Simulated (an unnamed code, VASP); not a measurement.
# Cross-check of CuF between VASP and the unnamed code, part 2 of 2

Aim: how closely do two programs agree when they are given the same cell, functional and k mesh? The cell is generated by rule, not measured, and may not be a known phase. The cell is taken from a series of runs on this material, whose earlier steps may have relaxed or scaled it; both programs get it as it stands.

VASP 6.6.1 and the unnamed code.

So far. Step 2 (unnamed code: single point, PBE): The run ends at a pressure of -0.09 GPa, with forces up to 0.12 eV/Å.

### Step 5. VASP: single point, PBE

Level of this step: PBE, no spin polarisation; plane waves and PAW (Cu, F); invented cell (VASP).

With cell and atoms fixed, the geometry can't cause a difference; cores, projectors, grids and the points listed under the comparison can.

File INCAR:

```
SYSTEM = CuF
PREC = Accurate
ENCUT = 600
EDIFF = 1E-06
NELM = 120
ISMEAR = 1
SIGMA = 0.15
LREAL = .FALSE.
ALGO = Normal
GGA = PE
NBANDS = 66
LASPH = .TRUE.
LORBIT = 11
LWAVE = .FALSE.
LCHARG = .FALSE.
ISIF = 2
GGA_COMPAT = .FALSE.
KPAR = 2
```

File POSCAR:

```
CuF
1.0
   -3.5336794622      0.0000000000      0.0000000000
    0.0000000000      0.0000000000     -5.5322317470
    1.7668397310     -9.1807685493      0.0000000000
Cu F
6 6
Direct
    0.1886801291      0.7500000000      0.4444455233
    0.5494804017      0.7500000000      0.1111121900
    0.9285078644      0.7500000000      0.7777788567
    0.8173967534      0.2500000000      0.5555566345
    0.1050359572      0.2500000000      0.2222233011
    0.4109023513      0.2500000000      0.8888899678
    0.7460463836      0.7500000000      0.5555566345
    0.1168557640      0.7500000000      0.2222233011
    0.4704327000      0.7500000000      0.8888899678
    0.2482104778      0.2500000000      0.4444455233
    0.5613002085      0.2500000000      0.1111121900
    0.8571574946      0.2500000000      0.7777788567
```

File KPOINTS:

```
Automatic mesh
0
Gamma
10 6 10
0 0 0
```

The projector-augmented-wave data sets are Cu and F (PBE family, release 64).

Run with:

```
mpirun -np 2 vasp_std
```

Numbers of over 12 decimals in the logs are rounded to 6 here.

The log of the run:

```text
[... set-up lines as in an earlier step ...]
 entering main loop
       N       E                     dE             d eps       ncg     rms          rms(c)
DAV:   1     0.154633524982E+04    0.15463E+04   -0.52587E+04 16368   0.257E+03
DAV:   2     0.329292456369E+03   -0.12170E+04   -0.11418E+04 16640   0.610E+02
DAV:   3    -0.760538590005E+01   -0.33690E+03   -0.32187E+03 20356   0.318E+02
DAV:   4    -0.470413754342E+02   -0.39436E+02   -0.38066E+02 25224   0.115E+02
[...]
DAV:  16    -0.429473492881E+02   -0.31432E-05   -0.19056E-05 24530   0.423E-02    0.675E-03
DAV:  17    -0.429473515899E+02   -0.23018E-05   -0.87939E-06 19020   0.277E-02    0.405E-03
DAV:  18    -0.429473515492E+02    0.40693E-07   -0.24512E-06 12456   0.158E-02
   1 F= -.42947352E+02 E0= -.42946803E+02  d E =-.164670E-02
```

OUTCAR, selected parts (step 5):

```text
  Total        0.3604934     -0.6284241     -0.5056307     -0.0000000      0.0000000      0.0000000
  in kB        3.2181134     -5.6099222     -4.5137495     -0.0000000      0.0000000      0.0000000
  external PRESSURE =      -2.3018528 kB  Pullay stress =       0.0000000 kB

 POSITION                                       TOTAL-FORCE (eV/Angst)
 -----------------------------------------------------------------------------------
      0.11853     -4.08035     -4.14917         0.177429     -0.019214      0.000000
     -1.74537     -1.02010     -4.14917         0.020809      0.035742      0.000000
     -1.90684     -7.14061     -4.14917        -0.158112      0.095965      0.000000
     -1.90684     -5.10044     -1.38306        -0.158112     -0.095965      0.000000
      0.02147     -2.04018     -1.38306         0.020809     -0.035742      0.000000
      0.11853     -8.16069     -1.38306         0.177429      0.019214      0.000000
     -1.65471     -5.10044     -4.14917         0.031606     -0.065581      0.000000
     -0.02030     -2.04018     -4.14917         0.002786     -0.044325      0.000000
     -0.09183     -8.16069     -4.14917        -0.074519     -0.023719      0.000000
     -0.09183     -4.08035     -1.38306        -0.074519      0.023719      0.000000
     -1.78714     -1.02010     -1.38306         0.002786      0.044325      0.000000
     -1.65471     -7.14061     -1.38306         0.031606      0.065581      0.000000
 -----------------------------------------------------------------------------------
    total drift:                               -0.004029     -0.000012     -0.000000

  FREE ENERGIE OF THE ION-ELECTRON SYSTEM (eV)
  ---------------------------------------------------
  free  energy   TOTEN  =       -42.9473515492 eV

  energy  without entropy=      -42.9457048449  energy(sigma->0) =      -42.94680265

[... 2 parts as in an earlier step ...]

[... 1 further part left out ...]
[key lines of the parts left out:]
E-fermi :   2.5077
```

The run ends at a pressure of -0.23 GPa, with forces up to 0.18 eV/Å.

### Step 6. The unnamed code: single point, PBE

The same cell, functional, mesh and smearing now go to the unnamed code, which takes its cutoff from its data sets.

The cell is taken from a series of runs on this material, whose earlier steps may have relaxed or scaled it; both programs get it as it stands.

File input.yaml:

```yaml
crystal:
  lattice:
    - [-3.5336794622, 0.0, 0.0]
    - [0.0, 0.0, -5.532231747]
    - [1.766839731, -9.1807685493, 0.0]
  atoms:
    - { symbol: Cu, position: [0.1886790501, 0.75, 0.4444444444] }
    - { symbol: Cu, position: [0.549479399, 0.75, 0.1111111111] }
    - { symbol: Cu, position: [0.9285070007, 0.75, 0.7777777778] }
    - { symbol: Cu, position: [0.8173965382, 0.25, 0.5555555556] }
    - { symbol: Cu, position: [0.105035881, 0.25, 0.2222222222] }
    - { symbol: Cu, position: [0.4109023513, 0.25, 0.8888888889] }
    - { symbol: F, position: [0.7460456051, 0.75, 0.5555555556] }
    - { symbol: F, position: [0.1168548591, 0.75, 0.2222222222] }
    - { symbol: F, position: [0.4704317181, 0.75, 0.8888888889] }
    - { symbol: F, position: [0.2482103808, 0.25, 0.4444444444] }
    - { symbol: F, position: [0.5613000344, 0.25, 0.1111111111] }
    - { symbol: F, position: [0.8571571942, 0.25, 0.7777777778] }
kpoints:
  mp_grid: { grid: [10, 6, 10] }
hamiltonian:
  xc: pbe
scf:
  occupations: { method: methfessel_paxton, width: 0.15 }
output:
  forces: true
  stress: true
  eigenvalues: true
  write_density: true
  write_potential: true
  elf: true
  volumetric_format: npy
```

Run with:

```
dft run input.yaml --threads 4 --pin off --max-ram 7168MiB --backend cpu --events-out ev --progress --plain --runs-dir out
```

The log of the run:

```text
[...]
Crystal: 12 atoms, lattice volume = 179.476 Å³
Basis set: ecut = 420 eV, 3469 PW (Γ), exchange–correlation on 48×80×128 points (8 copies of the dense FFT grid, shifted against one another)
Bands: 94, of which v1, the nominal top of the filled ones, is band 78 counted from 1 (77 counted from 0)
Symmetry: 4 space group operations
[...]
k-point 0: bands = [... 74 lower, 6.5469, 6.9201, 6.9460, 6.9516, 6.9674, 8.3771, 8.3823, 10.0117, ... 12 higher]
  k-point 1: bands = [... 74 lower, 6.5851, 6.9114, 6.9399, 6.9442, 6.9600, 8.0206, 8.7604, 10.0366, ... 12 higher]
  k-point 2: bands = [... 74 lower, 6.6420, 6.8857, 6.9158, 6.9241, 6.9448, 7.6922, 9.1538, 10.1106, ... 12 higher]
  k-point 123: bands = [... 74 lower, 6.3375, 6.3422, 6.3520, 6.3553, 10.3480, 10.3558, 10.7033, 10.7378, ... 12 higher]
[key lines of the parts left out:]
SCF converged after 10 iterations
Free energy (F): -44593.978878 eV
Fermi energy:    6.947538 eV
P = ⅓ Tr σ = -0.2612 GPa (-2.612 kbar)
```

The job ended after 85 s (4 threads of Arm Neoverse V2, shared host).

The run ends at a pressure of -0.26 GPa, with forces up to 0.20 eV/Å.

### Step 7. Side by side

Both answers:

```tsv
quantity	unnamed code	VASP	difference
pressure (GPa)	-0.26	-0.23	-0.03
```

Forces on 10 of the 12 atoms, picked by the larger force of the two programs (eV/Å; atoms numbered as in POSCAR):

```tsv
atom	unnamed code x, y, z	VASP x, y, z
Cu1	0.179, -0.020, 0.000	0.177, -0.019, 0.000
Cu2	0.035, 0.034, 0.000	0.021, 0.036, 0.000
Cu3	-0.173, 0.090, 0.000	-0.158, 0.096, 0.000
Cu4	-0.173, -0.090, 0.000	-0.158, -0.096, 0.000
Cu5	0.035, -0.034, 0.000	0.021, -0.036, 0.000
Cu6	0.179, 0.020, 0.000	0.177, 0.019, 0.000
F7	0.025, -0.062, 0.000	0.032, -0.066, 0.000
F9	-0.055, -0.021, 0.000	-0.075, -0.024, 0.000
F10	-0.055, 0.021, 0.000	-0.075, 0.024, 0.000
F12	0.025, 0.062, 0.000	0.032, 0.066, 0.000
```

The forces differ by 7.7 meV/Å r.m.s., which is 11.4 % of the r.m.s. force of 0.07 eV/Å (both taken over all components).

### Step 8. VASP: single point, PBE

With cell and atoms fixed, the geometry can't cause a difference; cores, projectors, grids and the points listed under the comparison can.

INCAR is that of step 5.

File POSCAR:

```
CuF
1.0
   -3.5336794622      0.0000000000      0.0000000000
    0.0000000000      0.0000000000     -5.5322317470
    1.7668397310     -9.1807685493      0.0000000000
Cu F
6 6
Direct
    0.1695132188      0.7500000000      0.4444461399
    0.5460088853      0.7500000000      0.1111128066
    0.9511472791      0.7500000000      0.7777794733
    0.8400361680      0.2500000000      0.5555572511
    0.1015644409      0.2500000000      0.2222239177
    0.3917354410      0.2500000000      0.8888905844
    0.7279141583      0.7500000000      0.5555572511
    0.1201384228      0.7500000000      0.2222239177
    0.4852831318      0.7500000000      0.8888905844
    0.2630609096      0.2500000000      0.4444461399
    0.5645828673      0.2500000000      0.1111128066
    0.8390252694      0.2500000000      0.7777794733
```

KPOINTS is that of step 5.

Run with:

```
mpirun -np 2 vasp_std
```

The log of the run:

```text
[... set-up lines as in an earlier step ...]
 entering main loop
       N       E                     dE             d eps       ncg     rms          rms(c)
DAV:   1     0.154672674867E+04    0.15467E+04   -0.52567E+04 16368   0.257E+03
DAV:   2     0.331345366019E+03   -0.12154E+04   -0.11416E+04 16568   0.610E+02
DAV:   3    -0.694668561639E+01   -0.33829E+03   -0.32297E+03 20548   0.318E+02
DAV:   4    -0.471999086409E+02   -0.40253E+02   -0.38810E+02 25382   0.116E+02
[...]
DAV:  16    -0.430176558670E+02   -0.59285E-05   -0.54631E-05 23366   0.106E-01    0.835E-03
DAV:  17    -0.430176573352E+02   -0.14682E-05   -0.11847E-05 18338   0.646E-02    0.599E-03
DAV:  18    -0.430176570744E+02    0.26081E-06   -0.44128E-06 15402   0.430E-02
   1 F= -.43017657E+02 E0= -.43018257E+02  d E =0.180093E-02
```

OUTCAR, selected parts (step 8):

```text
  Total        0.4879161     -1.7162406     -0.7460442     -0.0000000      0.0000000      0.0000000
  in kB        4.3556122    -15.3208265     -6.6599132     -0.0000000      0.0000000      0.0000000
  external PRESSURE =      -5.8750425 kB  Pullay stress =       0.0000000 kB

 POSITION                                       TOTAL-FORCE (eV/Angst)
 -----------------------------------------------------------------------------------
      0.18626     -4.08036     -4.14917         0.262085     -0.041398      0.000000
     -1.73310     -1.02010     -4.14917         0.025691      0.090831      0.000000
     -1.98684     -7.14061     -4.14917        -0.155828      0.216352      0.000000
     -1.98684     -5.10044     -1.38306        -0.155828     -0.216352      0.000000
      0.03374     -2.04019     -1.38306         0.025691     -0.090831      0.000000
      0.18626     -8.16070     -1.38306         0.262085      0.041398      0.000000
     -1.59063     -5.10044     -4.14917        -0.002668     -0.144498      0.000000
     -0.03190     -2.04019     -4.14917         0.013745     -0.105895      0.000000
     -0.14431     -8.16070     -4.14917        -0.143025     -0.062424      0.000000
     -0.14431     -4.08036     -1.38306        -0.143025      0.062424      0.000000
     -1.79874     -1.02010     -1.38306         0.013745      0.105895      0.000000
     -1.59063     -7.14061     -1.38306        -0.002668      0.144498      0.000000
 -----------------------------------------------------------------------------------
    total drift:                               -0.000005     -0.000111     -0.000000

  FREE ENERGIE OF THE ION-ELECTRON SYSTEM (eV)
  ---------------------------------------------------
  free  energy   TOTEN  =       -43.0176570744 eV

  energy  without entropy=      -43.0194580061  energy(sigma->0) =      -43.01825738

[... 2 parts as in an earlier step ...]

[... 1 further part left out ...]
[key lines of the parts left out:]
E-fermi :   2.4715
```

The run ends at a pressure of -0.59 GPa, with forces up to 0.27 eV/Å.

### Step 9. The unnamed code: single point, PBE

The same cell, functional, mesh and smearing now go to the unnamed code, which takes its cutoff from its data sets.

The cell is taken from a series of runs on this material, whose earlier steps may have relaxed or scaled it; both programs get it as it stands.

File input.yaml:

```yaml
crystal:
  lattice:
    - [-3.5336794622, 0.0, 0.0]
    - [0.0, 0.0, -5.532231747]
    - [1.766839731, -9.1807685493, 0.0]
  atoms:
    - { symbol: Cu, position: [0.1695115232, 0.75, 0.4444444444] }
    - { symbol: Cu, position: [0.5460073096, 0.75, 0.1111111111] }
    - { symbol: Cu, position: [0.9511459217, 0.75, 0.7777777778] }
    - { symbol: Cu, position: [0.8400358299, 0.25, 0.5555555556] }
    - { symbol: Cu, position: [0.101564321, 0.25, 0.2222222222] }
    - { symbol: Cu, position: [0.391735441, 0.25, 0.8888888889] }
    - { symbol: F, position: [0.7279129349, 0.75, 0.5555555556] }
    - { symbol: F, position: [0.1201370008, 0.75, 0.2222222222] }
    - { symbol: F, position: [0.4852815887, 0.75, 0.8888888889] }
    - { symbol: F, position: [0.2630607571, 0.25, 0.4444444444] }
    - { symbol: F, position: [0.5645825938, 0.25, 0.1111111111] }
    - { symbol: F, position: [0.8390247973, 0.25, 0.7777777778] }
kpoints:
  mp_grid: { grid: [10, 6, 10] }
hamiltonian:
  xc: pbe
scf:
  occupations: { method: methfessel_paxton, width: 0.15 }
output:
  forces: true
  stress: true
  eigenvalues: true
```

Run with:

```
dft run input.yaml --threads 4 --pin off --max-ram 7168MiB --backend cpu --events-out ev --progress --plain --runs-dir out
```

The log of the run:

```text
[...]
Crystal: 12 atoms, lattice volume = 179.476 Å³
Basis set: ecut = 420 eV, 3469 PW (Γ), exchange–correlation on 48×80×128 points (8 copies of the dense FFT grid, shifted against one another)
Bands: 94, of which v1, the nominal top of the filled ones, is band 78 counted from 1 (77 counted from 0)
Symmetry: 4 space group operations
[...]
k-point 0: bands = [... 74 lower, 6.5268, 6.8532, 6.8942, 6.9218, 6.9404, 8.3608, 8.3719, 10.0101, ... 12 higher]
  k-point 1: bands = [... 74 lower, 6.5556, 6.8432, 6.8887, 6.9139, 6.9350, 8.0156, 8.7404, 10.0349, ... 12 higher]
  k-point 2: bands = [... 74 lower, 6.6097, 6.8138, 6.8724, 6.8875, 6.9256, 7.6975, 9.1290, 10.1087, ... 12 higher]
  k-point 123: bands = [... 74 lower, 6.2942, 6.2992, 6.3190, 6.3217, 10.1710, 10.1822, 10.6322, 10.6837, ... 12 higher]
[key lines of the parts left out:]
SCF converged after 9 iterations
Free energy (F): -44594.049846 eV
Fermi energy:    6.912277 eV
P = ⅓ Tr σ = -0.6088 GPa (-6.088 kbar)
```

Run time: 57 s. Hardware: 4 threads of Arm Neoverse V2, shared host.

The run ends at a pressure of -0.61 GPa, with forces up to 0.27 eV/Å.

### Step 10. Differences

Both answers:

```tsv
quantity	unnamed code	VASP	difference
pressure (GPa)	-0.61	-0.59	-0.02
```

Forces on 10 of the 12 atoms, picked by the larger force of the two programs (eV/Å; atoms numbered as in POSCAR):

```tsv
atom	unnamed code x, y, z	VASP x, y, z
Cu1	0.265, -0.044, 0.000	0.262, -0.041, 0.000
Cu3	-0.182, 0.204, 0.000	-0.156, 0.216, 0.000
Cu4	-0.182, -0.204, 0.000	-0.156, -0.216, 0.000
Cu6	0.265, 0.044, 0.000	0.262, 0.041, 0.000
F7	-0.011, -0.136, 0.000	-0.003, -0.144, 0.000
F8	-0.006, -0.100, 0.000	0.014, -0.106, 0.000
F9	-0.112, -0.057, 0.000	-0.143, -0.062, 0.000
F10	-0.112, 0.057, 0.000	-0.143, 0.062, 0.000
F11	-0.006, 0.100, 0.000	0.014, 0.106, 0.000
F12	-0.011, 0.136, 0.000	-0.003, 0.144, 0.000
```

The forces differ by 13 meV/Å r.m.s., which is 11.9 % of the r.m.s. force of 0.11 eV/Å (both taken over all components).

### Step 11. Further runs

The difference is large enough to ask for its cause, so further runs change the set-up of one program at a time, as the table lists.

```tsv
run	r.m.s. force difference (meV/Å)
as above	13
VASP with the data sets Cu_sv_GW and F and a cutoff of 700 eV	4.9
```

### Step 12. What came out

| Property | Result |
| --- | --- |
| r.m.s. force difference (single point, PBE) | 4.2 meV/Å |
| r.m.s. force difference (single point, PBE) | 7.7 meV/Å |
| r.m.s. force difference (single point, PBE) | 13 meV/Å |

In words: The r.m.s. force difference is 13 meV/Å (single point, PBE), beyond the 12 meV/Å picked in this series as the mark of a large difference. For single point, PBE: with VASP with the data sets Cu_sv_GW and F and a cutoff of 700 eV the r.m.s. force difference shrinks in size, from 13 to 4.9 meV/Å. How closely two codes agree says nothing of how well the functional describes the real material.

[Lines on the potential files, build, host, timing and source positions are cut from VASP's logs without a mark.]

[Logs are printed without paths, hosts, clocks, repeated set-up lines and the standing remarks that a program may print on its own settings, such as how far it seeks lower states.]

[Hosts, paths, dates, database ids (printed as entryN), source tags and the programs' standing remarks are cut or masked in the printed files.]
